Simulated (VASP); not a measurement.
# HfW2 (P1) in VASP: single point with PBE

Aim: the single point of HfW2 with PBE.

Everything below comes from runs of VASP 6.6.1. Logs are shortened: lines on timing, memory, paths and dates and some standing lists are left out, and cuts for length are marked.

**1. The cell of the first run**

The typed cell holds 6 atoms: a = 5.411 Å, b = 5.402 Å, c = 5.411 Å, α = 59.98°, β = 59.98°, γ = 59.93°.

**2. Single point, PBE**

The input, INCAR:

```
ALGO = Normal
EDIFF = 1E-6
ENCUT = 400
GGA = PE
GGA_COMPAT = F
ISIF = 2
ISMEAR = 1
LASPH = T
LCHARG = F
LREAL = F
LWAVE = F
NBANDS = 47
NELM = 120
PREC = Accurate
SIGMA = 0.15
```

The input, KPOINTS:

```
k-points
0
Gamma
  3 3 3
```

The input, POSCAR:

```
HfW2
1.0
    0.0009840000      3.8262760000      3.8260660000
    3.8179910000      0.0060200000      3.8210290000
    3.8242480000      3.8274980000     -0.0002360000
W Hf
4 2
Direct
    0.6244807544      0.6156753148      0.6517573390
    0.1453826522      0.6468324505      0.6109066329
    0.6386908091      0.6171850353      0.1275734780
    0.6174870795      0.1073624984      0.6336446643
    0.0033308608      0.9881660593     -0.0031243785
    0.2659573851      0.2526949068      0.2418458264
```

Potentials or basis: VASP PAW PBE potentials, release 64 (W_sv, Hf_pv).

Run with:

```console
> cat potpaw_PBE.64/W_sv/POTCAR potpaw_PBE.64/Hf_pv/POTCAR > POTCAR
> mpirun -np 1 vasp_std > vasp.out
```

OUTCAR:

```text
EDIFF = 1E-6
   ENCUT = 400
   GGA = PE
   ISIF = 2
   ISMEAR = 1
   LASPH = T
   LREAL = F
   NELM = 120
   PREC = Accurate

 ion  position               nearest neighbor table
   1  0.624  0.616  0.652-   4 2.59   3 2.62   2 2.63   3 2.79   2 2.80   4 2.82   6 3.03   5 3.09
                             5 3.12   6 3.24   5 3.25   6 3.26
   2  0.145  0.647  0.611-   1 2.63   3 2.64   4 2.68   4 2.74   3 2.77   1 2.80   5 3.03   6 3.07
                             5 3.17   6 3.19   6 3.24   5 3.36
   3  0.639  0.617  0.128-   1 2.62   2 2.64   4 2.66   4 2.75   2 2.77   1 2.79   5 3.09   6 3.14
                             6 3.16   6 3.19   5 3.20   5 3.23
   4  0.617  0.107  0.634-   1 2.59   3 2.66   2 2.68   2 2.74   3 2.75   1 2.82   6 3.10   5 3.11
                             6 3.14   5 3.18   5 3.21   6 3.33
   5  0.003  0.988  0.997-   2 3.03   1 3.09   3 3.09   4 3.11   1 3.12   2 3.17   4 3.18   3 3.20
                             4 3.21   3 3.23   6 3.24   1 3.25   6 3.26   6 3.34   2 3.36   6 3.41
   6  0.266  0.253  0.242-   1 3.03   2 3.07   4 3.10   3 3.14   4 3.14   3 3.16   3 3.19   2 3.19
                             1 3.24   2 3.24   5 3.24   5 3.26   1 3.26   4 3.33   5 3.34   5 3.41

  LATTYP: Found a triclinic cell.
 ALAT       =     9.3531550953
 B/A-ratio  =     0.5777985045
 C/A-ratio  =     0.5785238197
 COS(alpha) =     0.0000555227
 COS(beta)  =     0.2891613057
 COS(gamma) =     0.8657678008

  Lattice vectors:

 A1 = (   3.8107500000,  -7.6417340000,   3.8162280000)
 A2 = (  -0.0062570000,  -3.8214780000,   3.8212650000)
 A3 = (  -0.0009840000,  -3.8262760000,  -3.8260660000)

Analysis of symmetry for initial positions (statically):
=====================================================================
 Subroutine PRICEL returns:
 Original cell was already a primitive cell.

 Routine SETGRP: Setting up the symmetry group for a
 triclinic supercell.

 Subroutine GETGRP returns: Found  1 space group operations
 (whereof  1 operations were pure point group operations)
 out of a pool of  2 trial point group operations.

The static configuration has the point symmetry C_1 .

Analysis of symmetry for dynamics (positions and initial velocities):
=====================================================================
 Subroutine PRICEL returns:
 Original cell was already a primitive cell.

 Routine SETGRP: Setting up the symmetry group for a
 triclinic supercell.

 Subroutine GETGRP returns: Found  1 space group operations
 (whereof  1 operations were pure point group operations)
 out of a pool of  2 trial point group operations.

The dynamic configuration has the point symmetry C_1 .

 Subroutine INISYM returns: Found  1 space group operations
 (whereof  1 operations are pure point group operations),
 and found     1 'primitive' translations

----------------------------------------------------------------------------------------

                                     Primitive cell

  volume of cell :     111.7243

  direct lattice vectors                    reciprocal lattice vectors
     0.000984000  3.826276000  3.826066000    -0.130902402  0.130799303  0.130592252
     3.817991000  0.006020000  3.821029000     0.131083032 -0.130963653  0.130937129
     3.824248000  3.827498000 -0.000236000     0.130654438  0.130715723 -0.130756500

  length of vectors
     5.411023012  5.401606625  5.410601978     0.226491132  0.226889337  0.226394445

  position of ions in fractional coordinates (direct lattice)
     0.624480754  0.615675315  0.651757339
     0.145382652  0.646832450  0.610906633
     0.638690809  0.617185035  0.127573478
     0.617487080  0.107362498  0.633644664
     0.003330861  0.988166059  0.996875622
     0.265957385  0.252694907  0.241845826

  ion indices of the primitive-cell ions
   primitive index   ion index
                 1           1
                 2           2
                 3           3
                 4           4
                 5           5
                 6           6

----------------------------------------------------------------------------------------

 KPOINTS: k-points

Automatic generation of k-mesh.
 Grid dimensions read from file:
 generate k-points for:    3    3    3

 Generating k-lattice:

  Cartesian coordinates                     Fractional coordinates (reciprocal lattice)
    -0.043634134  0.043599768  0.043530751     0.333333333  0.000000000  0.000000000
     0.043694344 -0.043654551  0.043645710     0.000000000  0.333333333 -0.000000000
     0.043551479  0.043571908 -0.043585500     0.000000000  0.000000000  0.333333333

  Length of vectors
     0.075497044  0.075629779  0.075464815

  Shift w.r.t. Gamma in fractional coordinates (k-lattice)
     0.000000000  0.000000000  0.000000000

 Subroutine IBZKPT returns following result:
 ===========================================

 Found     14 irreducible k-points:

 Following reciprocal coordinates:
            Coordinates               Weight
  0.000000  0.000000  0.000000      1.000000
  0.333333  0.000000  0.000000      2.000000
  0.000000  0.333333 -0.000000      2.000000
  0.333333  0.333333  0.000000      2.000000
 -0.333333  0.333333 -0.000000      2.000000
  0.000000 -0.000000  0.333333      2.000000
  0.333333 -0.000000  0.333333      2.000000
 -0.333333 -0.000000  0.333333      2.000000
 -0.000000  0.333333  0.333333      2.000000
  0.333333  0.333333  0.333333      2.000000
 -0.333333  0.333333  0.333333      2.000000
  0.000000 -0.333333  0.333333      2.000000
  0.333333 -0.333333  0.333333      2.000000
 -0.333333 -0.333333  0.333333      2.000000
   k-points           NKPTS =     14   k-points in BZ     NKDIM =     14   number of bands    NBANDS=     47
   number of dos      NEDOS =    301   number of ions     NIONS =      6
   total plane-waves  NPLWV =  46656
   dimension x,y,z NGX =    36 NGY =   36 NGZ =   36
   dimension x,y,z NGXF=    72 NGYF=   72 NGZF=   72
   ions per type =               4   2
   NGX,Y,Z   is equivalent  to a cutoff of  11.06, 11.08, 11.06 a.u.
   NGXF,Y,Z  is equivalent  to a cutoff of  22.12, 22.16, 22.12 a.u.
 SYSTEM =  unknown system
   PREC   = accura    normal or accurate (medium, high low for compatibility)
   ISTART =      0    job   : 0-new  1-cont  2-samecut
   ICHARG =      2    charge: 1-file 2-atom 10-const
   ISPIN  =      1    spin polarized calculation?
   LNONCOLLINEAR =      F non collinear calculations
   LSORBIT =      F    spin-orbit coupling
   LASPH  =      T    aspherical Exc in radial PAW
   ENCUT  =  400.0 eV  29.40 Ry    5.42 a.u.   8.82  8.81  8.82*2*pi/ulx,y,z
   NELM   =    120;   NELMIN=  2; NELMDL= -5     # of ELM steps
   EDIFF  = 0.1E-05   stopping-criterion for ELM
   LREAL  =      F    real-space projection
   EDIFFG = 0.1E-04   stopping-criterion for IOM
   NSW    =      0    number of steps for IOM
   IBRION =     -1    ionic relax: 0-MD 1-quasi-New 2-CG
   NFREE  =      0    steps in history (QN), initial steepest desc. (CG)
   ISIF   =      2    stress and relaxation
   ISYM   =      2    0-nonsym 1-usesym 2-fastsym
   POTIM  = 0.5000    time-step for ionic-motion
   TEBEG  =    0.0;   TEEND  =   0.0 temperature during run
   PSTRESS=    0.0 pullay stress
   NELECT =      76.0000    total number of electrons
   NUPDOWN=      -1.0000    fix difference up-down
   EMIN   =  10.00;   EMAX   =-10.00  energy-range for DOS
   EFERMI =   0.00;   METHOD = LEGACY
   ISMEAR =     1;   SIGMA  =   0.15  broadening in eV -4-tet -1-fermi 0-gaus
   EFERMI_NEDOS =   21; number of points for ismear=-14 and -15
   IALGO  =     38    algorithm
   IMIX   =      4    mixing-type and parameters
     AMIX     =   0.40;   BMIX     =  1.00
     AMIX_MAG =   1.60;   BMIX_MAG =  1.00
  volume/ion in A,a.u.               =      18.62       125.66
  Fermi-wavevector in a.u.,A,eV,Ry     =   1.439782  2.720794 28.204505  2.072973
  Thomas-Fermi vector in A             =   2.558599
   LORBIT       =      0    0 simple, 1 ext, 2 COOP (PROOUT), +10 PAW based schemes
   GGA     = PE    functional components
   LHFCALC =     F    Hartree Fock is set to
   AEXX    =    0.0000 exact exchange contribution
   IVDW    =     0    specifies the selected vdW correction
   LEPSILON=     F    determine dielectric tensor
   LRPA    =     F    only Hartree local field effects (RPA)
 non-spin polarized calculation
 Methfessel and Paxton  Order N= 1 SIGMA  =   0.15
  energy-cutoff  :      400.00
  volume of cell :      111.72
 maximum number of plane-waves:      2079
   NGX = 17   NGY = 17   NGZ = 17

 number of electron      76.0000002 magnetization

 Free energy of the ion-electron system (eV)
  ---------------------------------------------------
  ext. energy  EPLUGINS =         0.00000000
  ---------------------------------------------------
  free energy    TOTEN  =       -71.97882638 eV

  energy without entropy =      -71.95556417  energy(sigma->0) =      -71.97107231

 E-fermi :   7.9080     XC(G=0): -12.4958

 val. band max:        7.9049443792   @ k =   0.3333   0.3333   0.3333
 cond. band min:       7.9083029024   @ k =   0.0000   0.0000   0.0000
 fundamental gap:      0.0033585232
 Fermi energy:         7.9079679039

 k-point     1 :       0.0000    0.0000    0.0000
  band No.  band energies     occupation
      1     -65.7582      2.00000
      2     -65.6304      2.00000
      3     -65.6077      2.00000
      4     -65.5964      2.00000
      5     -30.9607      2.00000
      6     -30.3040      2.00000
[... 39 lines left out ...]
     46      10.2876     -0.00000
     47      11.5340      0.00000

 k-point     2 :       0.3333    0.0000    0.0000
  band No.  band energies     occupation
      1     -65.7330      2.00000
      2     -65.6573      2.00000
      3     -65.6068      2.00000
      4     -65.5961      2.00000
      5     -30.7786      2.00000
      6     -30.2464      2.00000
[... 592 lines left out ...]
 k-point    14 :      -0.3333   -0.3333    0.3333
  band No.  band energies     occupation
      1     -65.7115      2.00000
      2     -65.6675      2.00000
      3     -65.6175      2.00000
      4     -65.5968      2.00000
      5     -30.5322      2.00000
      6     -30.2808      2.00000
[... 39 lines left out ...]
     46      11.0852      0.00000
     47      11.5487      0.00000

------------------------ aborting loop because EDIFF is reached ----------------------------------------

  FORCE on cell =-STRESS in cart. coord.  units (eV):
  Direction    XX          YY          ZZ          XY          YZ          ZX
  --------------------------------------------------------------------------------------
  -------------------------------------------------------------------------------------
  Total       -0.0869361     -0.2255063     -0.6829596      0.1137891      0.1384485      0.2936395
  in kB       -1.2467033     -3.2338626     -9.7939497      1.6317878      1.9854148      4.2109231
  external PRESSURE =      -4.7581719 kB  Pullay stress =       0.0000000 kB

 VOLUME and BASIS-vectors are now :
 -----------------------------------------------------------------------------
  energy-cutoff  :      400.00
  volume of cell :      111.72
      direct lattice vectors                 reciprocal lattice vectors
     0.000984000  3.826276000  3.826066000    -0.130902402  0.130799303  0.130592252
     3.817991000  0.006020000  3.821029000     0.131083032 -0.130963653  0.130937129
     3.824248000  3.827498000 -0.000236000     0.130654438  0.130715723 -0.130756500

 POSITION                                       TOTAL-FORCE (eV/Angst)
 -----------------------------------------------------------------------------------
      4.84374      4.88774      4.74166        -1.880960     -0.591542      0.384606
      4.80600      2.89841      3.02767        -0.261987     -0.209064     -2.082871
      2.84491      2.93581      4.80193         0.294748      0.585584     -0.082649
      2.83373      4.78860      2.77263         1.024989     -0.073609      1.996097
      7.58511      3.83423      3.78832         0.587971      0.316265      0.391370
      1.88993      1.94481      1.98307         0.235241     -0.027634     -0.606554
 -----------------------------------------------------------------------------------
    total drift:                                0.000170     -0.000053     -0.000218

  FREE ENERGIE OF THE ION-ELECTRON SYSTEM (eV)
  ---------------------------------------------------
  free  energy   TOTEN  =       -71.9788263815 eV

  energy  without entropy=      -71.9555641733  energy(sigma->0) =      -71.97107231
```

It took 50 s on 1 thread of Intel Xeon (Emerald Rapids), shared host; peak memory 0.22 GiB.

What came out:

```
Free energy            : -71.9788 eV
Pressure               : -0.5 GPa
Largest force          : 2.245 eV/Å
Band gap on the k mesh : zero (bands 38 and 39 overlap by 1.15 eV)
```

Forces on the atoms (eV/Å):
```
W   -1.881 -0.592  0.385
W   -0.262 -0.209 -2.083
W    0.295  0.586 -0.083
W    1.025 -0.074  1.996
Hf   0.588  0.316  0.391
Hf   0.235 -0.028 -0.607
```

Stress tensor (GPa, compression positive):
```
-0.12  0.16  0.42
 0.16 -0.32  0.20
 0.42  0.20 -0.98
```

Levels at points of the mesh, in eV from the Fermi level:
```
           k point  band 34  band 35  band 36  band 37  band 38  band 39  band 40  band 41  band 42  band 43
(0.00, 0.00, 0.00)    -0.55    -0.03     0.00     0.10     1.09     1.16     1.21     1.72     1.74     2.07
```

Caveat: the k points lie up to 0.48 Å⁻¹ apart, too coarse for converged energies and pressures of a metal; spin-orbit coupling is left out, which moves the levels of the heavy elements; forces of over 1 eV/Å act on the atoms, so gaps and moduli don't describe the material at rest.
